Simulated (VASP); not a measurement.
Computed with PBE GGA, VASP's PBE PAW potentials (set 64) (plane waves; VASP 6.6.1).

The input files of a VASP run:

INCAR:
```
! general
SYSTEM  = Os
PREC    = Accurate
ENCUT   = 500   ! plane-wave cut-off (eV)
LREAL   = .FALSE.   ! projection in real space or not
LASPH   = .TRUE.

! electronic loop
EDIFF   = 1E-6   ! SCF stop (eV)
NELM    = 100
ALGO    = Normal
LMAXMIX = 6

! smearing
ISMEAR  = 1
SIGMA   = 0.1

! functional
GGA     = PE   ! PBE

! ions
IBRION  = 2   ! conjugate gradients
NSW     = 40   ! most ionic steps
ISIF    = 3
EDIFFG  = -0.02
PSTRESS = 300   ! kbar

! output
LWAVE   = .FALSE.
LCHARG  = .FALSE.
```

File KPOINTS:
```
Automatic mesh
0
Gamma
15 15 9
0 0 0
```

File POSCAR:
```
Os
1
    1.3461969433    -2.3316810747     0.0000000000
    1.3461969433     2.3316810747    -0.0000000000
   -0.0000000000    -0.0000000000     4.2656759830
Os
2
Direct
  0.3333330000   0.6666670000   0.2500000000
  0.6666670000   0.3333330000   0.7500000000
```

POTCAR, in this order: Os (PBE.64 set). Program: vasp_std.

Unless said otherwise, spin-orbit coupling is left out, though it shifts the bands of the heavy elements here.

**Question.** Estimate the energy per atom (σ→0) and band gap (on the k-mesh).

**Answer.** 
```
Property                                                    Result
------------------------  ----------------------------------------
energy per atom (σ→0)                              -11.174 eV/atom
band gap (on the k-mesh)  none (metal, semimetal or under 0.01 eV)
```

OSZICAR:
```
...
DAV:   6    -0.226844428166E+02    0.99995E+00   -0.94569E-01  3480   0.898E+00    0.125E+01
DAV:   7    -0.223544694382E+02    0.32997E+00   -0.78085E-01  3640   0.802E+00    0.534E-01
DAV:   8    -0.223481375712E+02    0.63319E-02   -0.85277E-03  3308   0.809E-01    0.279E-01
DAV:   9    -0.223469276248E+02    0.12099E-02   -0.11538E-03  3544   0.412E-01    0.441E-02
DAV:  10    -0.223469518574E+02   -0.24233E-04   -0.36078E-05  3680   0.544E-02    0.128E-02
DAV:  11    -0.223469285156E+02    0.23342E-04   -0.48295E-06  3332   0.280E-02    0.102E-03
DAV:  12    -0.223469277901E+02    0.72542E-06   -0.93965E-08  1716   0.383E-03
   1 F= -.17332674E+02 E0= -.17332933E+02  d E =-.173327E+02
```

The compound is Os in the hcp structure. It was relaxed first under an external pressure of 30 GPa. With PSTRESS set, F and E0 in the last line of OSZICAR include the pV term (an enthalpy for the two-atom cell), while the energy per atom in the table leaves it out.
